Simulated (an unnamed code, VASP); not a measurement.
# Cross-check of TeWS between VASP and the unnamed code, part 2 of 3

Wanted: the spread between two codes on one cell, functional and k mesh. The cell is taken from a series of runs on this material, whose earlier steps may have relaxed, scaled, displaced or heated it; both programs get it as it stands.

VASP 6.6.1 and the unnamed code.

So far: Starting point; VASP: zone-centre phonons, PBEsol, pair 1.

### 3. The unnamed code: zone-centre phonons, PBEsol, pair 1

Level of this step: the unnamed code beside VASP: Kohn-Sham DFT, plane waves, PBEsol (unnamed code).

The unnamed code runs on its PAW soft_1 files.

The same cell, functional and mesh now go to the unnamed code, which takes its cutoff from its data sets.

The input, input.yaml:

```yaml
crystal:
  lattice:
    - [3.3164321266, 0.0, 0.0]
    - [-1.6582160633, 2.7859510374, 0.0]
    - [0.0, 0.0, 30.4]
  atoms:
    - { symbol: W, position: [0.3317444508, 0.6634889016, 0.3325777569] }
    - { symbol: S, position: [0.6676606913, 0.3353213826, 0.3817876432] }
    - { symbol: Te, position: [0.6672615246, 0.3345230491, 0.2691872314] }
  periodic: [true, true, false]
kpoints:
  mp_grid: { grid: [9, 9, 1] }
hamiltonian:
  xc: pbesol
  pseudopotentials: { kind: paw, paw: { folder: soft_1 }, xc_functional: pbe }
scf:
  occupations: { method: fixed }
output:
  eigenvalues: true
phonons:
  method: dfpt
```

Started as:

```sh
dft run input.yaml --threads 4 --pin off --max-ram 16384MiB --backend cpu --events-out ev --progress --plain --runs-dir out
```

Numbers of over 12 decimals in the logs are rounded to 6 here.

What it wrote:

```text
zone centre: on kpoints.mp_grid the ground state, and the responses unless they are solved on pairs of k-points, stand on 25 of the mesh's 81 k-points, reduced under 2 symmetry operations, with k and −k counted as one. Each operation leaves every solved displacement unchanged or reverses it
Engine: dft, aarch64-unknown-linux-gnu
Pseudopotentials: kind: paw
Pseudopotential: W, paw, valence charge 14, recommended cutoff 420 eV (normal), soft_1/W.paw
Pseudopotential: S, paw, valence charge 6, recommended cutoff 420 eV (normal), soft_1/S.paw
Pseudopotential: Te, paw, valence charge 16, recommended cutoff 420 eV (normal), soft_1/Te.paw
Functional definition: PBEsol
  exchange = pbesol_x
  correlation = pbesol_c
Crystal: 3 atoms, lattice volume = 280.878 Å³
Basis set: ecut = 420 eV, 5597 PW (Γ), exchange–correlation on 48×48×432 points (8 copies of the dense FFT grid, shifted against one another)
Bands: 22, of which v1, the nominal top of the filled ones, is band 18 counted from 1 (17 counted from 0)
Symmetry: 2 space group operations
k-points: 25 of 81 (time reversal used)
Non-local potential: W, projectors of the file, l = 0: 3, l = 1: 2, l = 2: 2, l = 3: 1
Non-local potential: S, projectors of the file, l = 0: 2, l = 1: 2, l = 2: 1
Non-local potential: Te, projectors of the file, l = 0: 2, l = 1: 2, l = 2: 2, l = 3: 1
PAW form: soft (Blöchl's): semilocal exchange-correlation on the pseudo side does not see the compensation charge
PAW frozen core: W, regenerated for the run's functional, and the local potential with it (the file was generated under x = pbe(κ = 0.804, μ = 0.219515), c = pbe(β = 0.066725))
PAW frozen core: S, regenerated for the run's functional, and the local potential with it (the file was generated under x = pbe(κ = 0.804, μ = 0.219515), c = pbe(β = 0.066725))
PAW frozen core: Te, regenerated for the run's functional, and the local potential with it (the file was generated under x = pbe(κ = 0.804, μ = 0.219515), c = pbe(β = 0.066725))
PAW one-centre angular grid: W, 590 points (default); XC on 64 Gauss nodes
PAW one-centre angular grid: S, 110 points (default); XC on 64 Gauss nodes
PAW one-centre angular grid: Te, 590 points (default); XC on 64 Gauss nodes
Initial density: superposition of atomic densities (neutral atoms: chi_scale 0, normalization atom)
Initial wavefunctions: pseudopotential atomic-orbital guess
Functional: x = pbesol(κ = 0.804, μ = 0.123457), c = pbesol(β = 0.046)
SCF iter   1: F=—  HF=-18045.862369 eV  |F-HF|=—  |Δ(HF+E_count)|=         —  Δρ=1.72e-2  dr2=4.09e0  ethr=3.10e-3  ⟨swp⟩=7.3  Hψ=3388  notcnv=0  defer=44
preconditioner: auto → Resta (q_TF=auto, 1.937 Å⁻¹)  ε∞=2.3  [insulator: Δε(μ)=1.617 eV  Ē_g=8.323 eV  n_scr=18 (ndim 8)  ℏωp=9.4 eV  f_vac=0.749  ε∞_Penn≈2.3  vacuum switching on, ρ_ref=5.0e-3 e/Å³]
SCF iter   2: F=—  HF=-18046.172048 eV  |F-HF|=—  |Δ(HF+E_count)|=   3.10e-1  Δρ=1.77e-2  dr2=1.09e1  ethr=3.10e-3  ⟨swp⟩=7.0  Hψ=2058  notcnv=0  defer=48  recentre
SCF iter   3: F=—  HF=-18045.427150 eV  |F-HF|=—  |Δ(HF+E_count)|=   7.45e-1  Δρ=1.05e-2  dr2=1.05e0  ethr=3.10e-3  ⟨swp⟩=6.2  Hψ=1664  notcnv=0  defer=48
SCF iter   4: F=—  HF=-18045.270726 eV  |F-HF|=—  |Δ(HF+E_count)|=   1.56e-1  Δρ=2.91e-3  dr2=2.41e-2  ethr=2.91e-3  ⟨swp⟩=3.4  Hψ=1021  notcnv=0  defer=48
SCF iter   5: F=—  HF=-18045.268548 eV  |F-HF|=—  |Δ(HF+E_count)|=   2.18e-3  Δρ=1.31e-3  dr2=6.31e-3  ethr=6.70e-5  ⟨swp⟩=4.0  Hψ=1393  notcnv=0  defer=50
SCF iter   6: F=—  HF=-18045.267859 eV  |F-HF|=—  |Δ(HF+E_count)|=   6.88e-4  Δρ=3.33e-4  dr2=4.62e-4  ethr=1.75e-5  ⟨swp⟩=4.2  Hψ=1282  notcnv=0  defer=50
SCF iter   7: F=—  HF=-18045.267941 eV  |F-HF|=—  |Δ(HF+E_count)|=   8.20e-5  Δρ=1.27e-4  dr2=4.46e-5  ethr=1.28e-6  ⟨swp⟩=3.2  Hψ=1116  notcnv=0  defer=50
SCF iter   8: F=—  HF=-18045.267965 eV  |F-HF|=—  |Δ(HF+E_count)|=   2.39e-5  Δρ=4.22e-5  dr2=7.15e-6  ethr=1.24e-7  ⟨swp⟩=3.5  Hψ=1222  notcnv=0  defer=50
SCF iter   9: F=—  HF=-18045.267973 eV  |F-HF|=—  |Δ(HF+E_count)|=   7.57e-6  Δρ=9.64e-6  dr2=4.65e-7  ethr=1.98e-8  ⟨swp⟩=3.6  Hψ=1209  notcnv=0  defer=50
SCF iter  10: F=—  HF=-18045.267962 eV  |F-HF|=—  |Δ(HF+E_count)|=   1.07e-5  Δρ=3.08e-6  dr2=4.42e-8  ethr=1.29e-9  ⟨swp⟩=3.1  Hψ=1045  notcnv=0  defer=49
SCF iter  11: F=—  HF=-18045.267962 eV  |F-HF|=—  |Δ(HF+E_count)|=   2.22e-8  Δρ=1.16e-6  dr2=2.05e-8  ethr=1.23e-10  ⟨swp⟩=3.7  Hψ=1222  notcnv=0  defer=49
SCF iter  12: F=—  HF=-18045.267962 eV  |F-HF|=—  |Δ(HF+E_count)|=  7.93e-10  Δρ=4.73e-7  dr2=4.10e-9  ethr=5.71e-11  ⟨swp⟩=2.5  Hψ=683  notcnv=0  defer=49
SCF iter  13: F=—  HF=-18045.267962 eV  |F-HF|=—  |Δ(HF+E_count)|=  3.35e-10  Δρ=1.82e-7  dr2=2.79e-10  ethr=1.14e-11  ⟨swp⟩=3.1  Hψ=888  notcnv=0  defer=49
SCF iter  14: F=-18045.267962 eV  HF=-18045.267962 eV  |F-HF|=6.55e-11  |Δ(HF+E_count)|=  9.46e-11  Δρ=6.94e-8  dr2=2.53e-11  ethr=1.00e-12  ⟨swp⟩=23.2  Hψ=6335  notcnv=0
SCF 1 converged in 14 iterations: F = -18045.267962 eV  dr2 = 2.53e-11
  greatest PAW one-centre occupation: 0.999 electrons in one spin orbital (limit 2), on the W atom at site 0 (counted from 0), in its partial waves of l = 0
DFPT response loops at Γ: preconditioner auto → none (the input reference at scf.mixing.eps_inf says where Resta's filter doesn't serve); β = 0.50; Broyden in place of MSR1
SCF converged after 14 iterations
Free energy (F): -18045.267962 eV
Harris-Foulkes:  -18045.267962 eV  (|F-HF|=6.55e-11)
Internal energy: -18045.267962 eV  (E = F + TS)
E sigma→0 (E₀):  -18045.267962 eV
Fermi energy:    -5.196942 eV
--- Per-component energies (eV) ---
  E_band       = -1019.021327
  E_kinetic    = 704.016563
  E_local      = -78503.838199  (includes V_loc(G=0)·N_el)
  E_nonlocal   = 81.501485
  E_hartree    = 38844.353866
  E_xc         = -476.715295
  E_vxc        = -417.339517  (∫ρ·V_xc dr)
  E_paw        = -13638.211101  (= ΣΔE_a)
  E_vpaw       = -572.069048  (= ΣTr[D̂ρ^β])
  E_aug_tail   = 0.000233  (compensation charges beyond the density's cutoff)
  E_ewald      = 34942.965868
  E_core_change = 0.658618  (= ΣΔE_core)
  E_smearing   = -0.000000  (= −TS)
  E_closure    = 0.000000  (closes the sum)
  Σ components = -18045.267962   (vs F -18045.267962, Δ=0.00e0)
--- Band table (eV; the first three rows and the last of 25) ---
  k-point 0: bands = [... 14 lower, -7.6820, -5.9310, -5.6544, -5.1969, -2.2290 (-2.2290°), -2.0386 (-2.0386°), -1.3780, -1.1247]
  k-point 1: bands = [... 14 lower, -7.7029, -6.1192, -6.0737, -5.2002, -2.3082 (-2.3082°), -2.1662 (-2.1662°), -1.8925, -1.2929]
  k-point 2: bands = [... 14 lower, -7.8994, -6.8879, -6.2289, -5.6430, -3.2799, -2.5430, -2.0792, -1.0771]
  k-point 24: bands = [... 14 lower, -8.5775, -7.9994, -6.9300, -5.5724, -3.5978, -2.5929, -1.9718, -0.8044]
  ° read free of the cell's end (the report's vacuum.weakly_bound_levels)
--- Phonons (Γ-DFPT): 9 representative perturbations + reference, on 25 of 81 k-points (Σ response iterations 41) ---
  k mesh reduced under 2 symmetry operations, with k and −k counted as one. Each operation leaves every solved displacement unchanged or reverses it
  ASR residual: 5.603e-5 → 0.000e0 eV/Å²; symmetrization residual: 1.603e-5 eV/Å²
  ASR residual per site (eV/Å²): 2.25e-5 5.60e-5 5.46e-5
  Γ frequencies (cm⁻¹): 0.00 0.00 0.00 152.13 153.50 218.25 320.97 326.58 403.27
  non-analytic LO–TO correction: not included (Born effective charges unavailable; polar crystals: no LO–TO splitting at Γ)
```

Elapsed: 44 s, on 4 threads of Arm Neoverse V2, shared host; peak memory 1 GiB.

### 4. Side by side

Known differences besides the potentials themselves: fixed occupations in the unnamed code, narrow Gaussian smearing in VASP; the unnamed code cuts the interaction across the vacuum, VASP repeats the sheet without a dipole correction; the data sets hold 36 valence electrons in the unnamed code (on its PAW soft_1 files) and 18 in VASP; the cutoff is 420 eV in the unnamed code and 600 eV in VASP; the unnamed code makes its cores anew for this functional, VASP keeps those of its PBE data sets. Total energies have different zeros and are not compared.

Both answers:

```
             quantity  unnamed  VASP  difference
optical mode 1 (cm⁻¹)   152.1  152.1     +0.02 %
optical mode 2 (cm⁻¹)   153.5  153.4     +0.04 %
optical mode 3 (cm⁻¹)   218.2  219.0     -0.32 %
optical mode 4 (cm⁻¹)   321.0  322.6     -0.49 %
optical mode 5 (cm⁻¹)   326.6  328.2     -0.50 %
optical mode 6 (cm⁻¹)   403.3  406.6     -0.81 %
```

Modes are paired by rising frequency, not by their patterns, so a pair may set unlike modes beside each other; they are those without the splitting of longitudinal modes. Where the cell holds vacuum, a pressure given here is an average over it and none of the material.

### 5. VASP: zone-centre phonons, PBEsol, pair 2

Second derivatives magnify differences that forces hide, and they need a tight electronic threshold.

The input, INCAR:

```
SYSTEM = TeWS
PREC = Accurate
ENCUT = 600
EDIFF = 1E-08
NELM = 120
ISMEAR = 0
SIGMA = 0.01
LREAL = .FALSE.
ALGO = Normal
GGA = PS
NBANDS = 15
LASPH = .TRUE.
LORBIT = 11
LWAVE = .FALSE.
LCHARG = .FALSE.
ISIF = 2
IBRION = 8
GGA_COMPAT = .FALSE.
EFERMI = MIDGAP
NELMDL = -8
KPAR = 2
```

The input, POSCAR:

```
TeWS
1.0
    3.2832678053      0.0000000000      0.0000000000
   -1.6416339026      2.8433933268      0.0000000000
    0.0000000000      0.0000000000     30.4000000000
W S Te
1 1 1
Direct
    0.3333333333      0.6666666667      0.3325638361
    0.6666666666      0.3333333334      0.3815764048
    0.6666666666      0.3333333334      0.2694123906
```

The input, KPOINTS:

```
Automatic mesh
0
Gamma
9 9 1
0 0 0
```

Potentials, in the order of the species: W, S and Te (PBE family, release 64).

Started as:

```sh
mpirun -np 2 vasp_std
```

What it wrote:

```text
[banner, memory and clock lines left out]
running    2 mpi-ranks, on    1 nodes
[...]
[... a notice as in an earlier step ...]

 LDA part: xc-table for (Slater+PW92), standard interpolation
 POSCAR, INCAR and KPOINTS ok, starting setup
[...]
entering main loop
       N       E                     dE             d eps       ncg     rms          rms(c)
DAV:   1     0.134974694094E+03    0.13497E+03   -0.59036E+03   360   0.934E+02
DAV:   2    -0.691154788494E+01   -0.14189E+03   -0.13129E+03   598   0.157E+02
DAV:   3    -0.236398063761E+02   -0.16728E+02   -0.16525E+02   500   0.684E+01
DAV:   4    -0.240721998253E+02   -0.43239E+00   -0.42989E+00   466   0.137E+01
[...]
DAV:  30    -0.229777010148E+02   -0.87230E-07    0.44309E-11   334   0.799E-05    0.700E-05
DAV:  31    -0.229777010366E+02   -0.21723E-07    0.68210E-10   369   0.663E-05    0.231E-05
DAV:  32    -0.229777010434E+02   -0.67823E-08    0.82024E-10   320   0.372E-05
   1 F= -.22977701E+02 E0= -.22977701E+02  d E =0.000000E+00
[...]
RMM:  10    -0.338081316883E-01    0.32063E-07    0.17519E-08  2289   0.146E-05    0.149E-05
RMM:  11    -0.338081089236E-01    0.22765E-07   -0.20982E-09  2260   0.830E-06    0.333E-06
RMM:  12    -0.338081068594E-01    0.20642E-08   -0.58771E-09  2067   0.449E-06    0.186E-06
 first order change of Fermi-energy   0.41164E-05
 force on displaced ion       3 direction 1 :  -7.161   0.000  -0.001
 Linear response progress:
  Degree of freedom:   6/  6
       N       E                     dE             d eps       ncg     rms          rms(c)
RMM:   1    -0.949110602288E-01   -0.94911E-01    0.49600E-02   840   0.113E+00
RMM:   2    -0.942228089520E-01    0.68825E-03   -0.22131E-03   582   0.300E-01    0.233E-01
RMM:   3    -0.940539498745E-01    0.16886E-03   -0.47281E-04   602   0.125E-01    0.194E-01
RMM:   4    -0.940634456007E-01   -0.94957E-05   -0.22793E-04   613   0.692E-02    0.725E-02
[...]
RMM:  17    -0.940686660725E-01   -0.28031E-07   -0.23031E-08   680   0.352E-05    0.719E-06
RMM:  18    -0.940686826428E-01   -0.16570E-07   -0.49207E-08   693   0.297E-05    0.665E-06
RMM:  19    -0.940686888090E-01   -0.61663E-08   -0.14483E-08   618   0.110E-05    0.375E-06
 first order change of Fermi-energy   0.28938E+00
 force on displaced ion       3 direction 3 :   0.000  -0.000 -14.142
 Linear response finished
```

Hardware: 2 MPI ranks of AMD EPYC 9R45 (Zen 5), shared host.

Parts of OUTCAR (step 5):

```text
  Total        0.7619166      0.7619166     -0.1189891      0.0000000      0.0000000     -0.0000000
  in kB        4.3013142      4.3013142     -0.6717395      0.0000000      0.0000000     -0.0000000
  external PRESSURE =       2.6436296 kB  Pullay stress =       0.0000000 kB

 POSITION                                       TOTAL-FORCE (eV/Angst)
 -----------------------------------------------------------------------------------
     -0.00000      1.89560     10.10994        -0.000000      0.000000     -0.008196
      1.64163      0.94780     11.59992        -0.000000      0.000000     -0.027656
      1.64163      0.94780      8.19014         0.000000     -0.000000      0.035852
 -----------------------------------------------------------------------------------
    total drift:                                0.000000     -0.000000     -0.000037

[... 2 further parts left out ...]
```

### 6. The unnamed code: zone-centre phonons, PBEsol, pair 2

The same cell, functional and mesh now go to the unnamed code, which takes its cutoff from its data sets.

The cell is taken from a series of runs on this material, whose earlier steps may have relaxed, scaled, displaced or heated it; both programs get it as it stands.

input.yaml, the sections that differ from step 3:

```yaml
crystal:
  lattice:
    - [3.2832678053, 0.0, 0.0]
    - [-1.6416339026, 2.8433933268, 0.0]
    - [0.0, 0.0, 30.4]
  atoms:
    - { symbol: W, position: [0.3333333333, 0.6666666667, 0.3325638361] }
    - { symbol: S, position: [0.6666666667, 0.3333333333, 0.3815764048] }
    - { symbol: Te, position: [0.6666666667, 0.3333333333, 0.2694123906] }
  periodic: [true, true, false]
# kpoints, hamiltonian, scf, output, phonons: as in step 3
```

Started as:

```sh
dft run input.yaml --threads 4 --pin off --max-ram 16384MiB --backend cpu --events-out ev --progress --plain --runs-dir out
```

What it wrote:

```text
[...]
Crystal: 3 atoms, lattice volume = 283.803 Å³
Basis set: ecut = 420 eV, 5681 PW (Γ), exchange–correlation on 48×48×432 points (8 copies of the dense FFT grid, shifted against one another)
Bands: 22, of which v1, the nominal top of the filled ones, is band 18 counted from 1 (17 counted from 0)
Symmetry: 6 space group operations
k-points: 25 of 81 (irreducible under 2 space group operations, time reversal used)
[...]
k-point 2: bands = [... 14 lower, -7.7970, -6.9874, -6.1146, -5.6886, -3.3783, -2.4171, -2.1021, -1.0478]
  k-point 24: bands = [... 14 lower, -8.6013, -7.9244, -6.8976, -5.6651, -3.6385, -2.4781, -2.0434, -0.8180]
  ° read free of the cell's end (the report's vacuum.weakly_bound_levels)
[...]
ASR residual: 5.027e-5 → 0.000e0 eV/Å²; symmetrization residual: 2.346e-5 eV/Å²
  ASR residual per site (eV/Å²): 5.03e-5 1.46e-5 3.59e-5
  Γ frequencies (cm⁻¹): 0.00 0.00 0.00 153.10 153.10 218.19 322.58 322.58 400.78
[...]
[key lines of the parts left out:]
SCF converged after 14 iterations
Free energy (F): -18045.295299 eV
Fermi energy:    -5.160280 eV
```

It took 30 s on 4 threads of Arm Neoverse V2, shared host; peak memory 1 GiB.

### 7. Side by side

What differs besides the data sets and the points named for the pairs above, as far as they apply: the data sets hold 36 valence electrons in the unnamed code (on its PAW soft_1 files) and 18 in VASP. Total energies have different zeros and are not compared.

The two programs side by side:

```
                  quantity  unnamed  VASP  difference
optical mode 1 to 2 (cm⁻¹)   153.1  153.0     +0.04 %
     optical mode 3 (cm⁻¹)   218.2  218.9     -0.32 %
optical mode 4 to 5 (cm⁻¹)   322.6  324.2     -0.49 %
     optical mode 6 (cm⁻¹)   400.8  404.0     -0.79 %
```

Modes are paired by rising frequency, not by their patterns, so a pair may set unlike modes beside each other; they are those without the splitting of longitudinal modes. Where the cell holds vacuum, a pressure given here is an average over it and none of the material.

(Part 2 of 3 ends here.)

[Lines on the potential files, build, host, timing and source positions are cut from VASP's logs without a mark.]

[Logs are printed without paths, hosts, clocks, repeated set-up lines and the standing remarks that a program may print on its own settings, such as how far it seeks lower states.]

[Hosts, paths, dates, database ids (printed as entryN), source tags and the programs' standing remarks are cut or masked in the printed files.]

[VASP runs that did not converge can be left out without a line of their own.]
